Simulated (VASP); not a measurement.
Calculation: vdW-DF2, VASP's PBE PAW potentials (set 64) (plane waves; VASP).

VASP ran on this input.

**INCAR**
```
# general
SYSTEM    =  Y
PREC      =  Accurate
ENCUT     =  520
LREAL     =  .FALSE.
LASPH     =  .TRUE.   # aspherical one-centre terms
ICHARG    =  11

# electronic loop
EDIFF     =  1E-7
NELM      =  100   # most electronic steps
ALGO      =  Normal
LMAXMIX   =  4

# smearing
ISMEAR    =  0   # Gaussian
SIGMA     =  0.05   # width (eV)

# functional
GGA       =  ML
LUSE_VDW  =  .TRUE.
AGGAC     =  0.0
ZAB_VDW   =  -1.8867

# output
LWAVE     =  .FALSE.
LCHARG    =  .FALSE.
LORBIT    =  11   # lm-projected
```

File POSCAR:
```
Y
1
    1.8476117283    -3.2001576726     0.0000000000
    1.8476117283     3.2001576726     0.0000000000
    0.0000000000     0.0000000000     5.7047204127
Y
2
Direct
  0.3333330000   0.6666670000   0.2500000000
  0.6666670000   0.3333330000   0.7500000000
```

### KPOINTS
```
k-points along high-symmetry lines
10
Line-mode
Reciprocal
  0.000000   0.000000   0.000000 ! GAMMA
 -0.000000   0.500000   0.000000 ! M

 -0.000000   0.500000   0.000000 ! M
 -0.333333   0.666667   0.000000 ! K

 -0.333333   0.666667   0.000000 ! K
  0.000000   0.000000   0.000000 ! GAMMA

  0.000000   0.000000   0.000000 ! GAMMA
  0.000000   0.000000   0.500000 ! A

  0.000000   0.000000   0.500000 ! A
 -0.000000   0.500000   0.500000 ! L

 -0.000000   0.500000   0.500000 ! L
 -0.333333   0.666667   0.500000 ! H

 -0.333333   0.666667   0.500000 ! H
  0.000000   0.000000   0.500000 ! A

 -0.000000   0.500000   0.500000 ! L
 -0.000000   0.500000   0.000000 ! M

 -0.333333   0.666667   0.500000 ! H
 -0.333333   0.666667   0.000000 ! K
```

POTCAR, in this order: Y_sv (PBE.64 set). Program: vasp_std. Read from the step before: CHGCAR.

What VASP printed:

**OSZICAR**
```
       N       E                     dE             d eps       ncg     rms          rms(c)
DAV:   1     0.971533562665E+02    0.97153E+02   -0.11771E+04  2700   0.139E+03
DAV:   2     0.813411672601E+00   -0.96340E+02   -0.95127E+02  3374   0.289E+02
DAV:   3    -0.711158190518E+01   -0.79250E+01   -0.77974E+01  5149   0.486E+01
DAV:   4    -0.729953262144E+01   -0.18795E+00   -0.18773E+00  3080   0.858E+00
DAV:   5    -0.730565837758E+01   -0.61258E-02   -0.61228E-02  4156   0.112E+00
DAV:   6    -0.730574599462E+01   -0.87617E-04   -0.87610E-04  3290   0.120E-01
DAV:   7    -0.730574908850E+01   -0.30939E-05   -0.30937E-05  4356   0.180E-02
DAV:   8    -0.730574915296E+01   -0.64454E-07   -0.64965E-07  2764   0.224E-03
   1 F= -.73057492E+01 E0= -.73029581E+01  d E =-.558216E-02
```

**OUTCAR**
```
 val. band max:        2.9772871453   @ k =  -0.2593   0.6296   0.5000

 cond. band min:       3.0181460206   @ k =   0.0000   0.3333   0.0000



 k-point     1 :       0.0000    0.0000    0.0000
  band No.  band energies     occupation
      1     -39.9931      2.00000
      2     -39.9248      2.00000
      3     -20.1803      2.00000
      4     -19.7507      2.00000
      5     -19.7507      2.00000
      6     -19.6625      2.00000
      7     -19.6625      2.00000
      8     -19.6227      2.00000
      9      -1.6554      2.00000
     10       1.1376      2.00000
     11       3.9590      0.00000
     12       4.5616      0.00000
     13       4.5616      0.00000
     14       4.9841      0.00000
     15       5.1677      0.00000

 k-point     2 :       0.0000    0.0556    0.0000
  band No.  band energies     occupation
      1     -39.9918      2.00000
      2     -39.9244      2.00000
      3     -20.1753      2.00000
      4     -19.7603      2.00000
      5     -19.7542      2.00000
      6     -19.6727      2.00000
      7     -19.6636      2.00000
      8     -19.6252      2.00000
      9      -1.5918      2.00000
     10       1.1967      2.00000
     11       3.8823      0.00000
     12       4.3924      0.00000
     13       4.6196      0.00000
     14       5.0899      0.00000
     15       5.1224      0.00000

 k-point     3 :       0.0000    0.1111    0.0000
  band No.  band energies     occupation
      1     -39.9880      2.00000
      2     -39.9233      2.00000
      3     -20.1605      2.00000
      4     -19.7879      2.00000
      5     -19.7639      2.00000
      6     -19.7017      2.00000
      7     -19.6670      2.00000
      8     -19.6328      2.00000
      9      -1.4044      2.00000
     10       1.3661      2.00000
     11       3.6738      0.00000
     12       4.0725      0.00000
     13       4.7920      0.00000
     14       4.9178      0.00000
     15       5.2366      0.00000

...
```

The density is held fixed in this step, so its total energy and stress have no physical meaning.

The crystal is Y in the hcp structure. It was relaxed first. It is a metal: the "val. band max" and "cond. band min" lines only give the sampled levels just below and above this run's Fermi level, not the edges of a gap. That Fermi level and the occupations come from filling the k-points on the lines alone; the crystal's true Fermi level has to be taken from the self-consistent run on a full mesh.
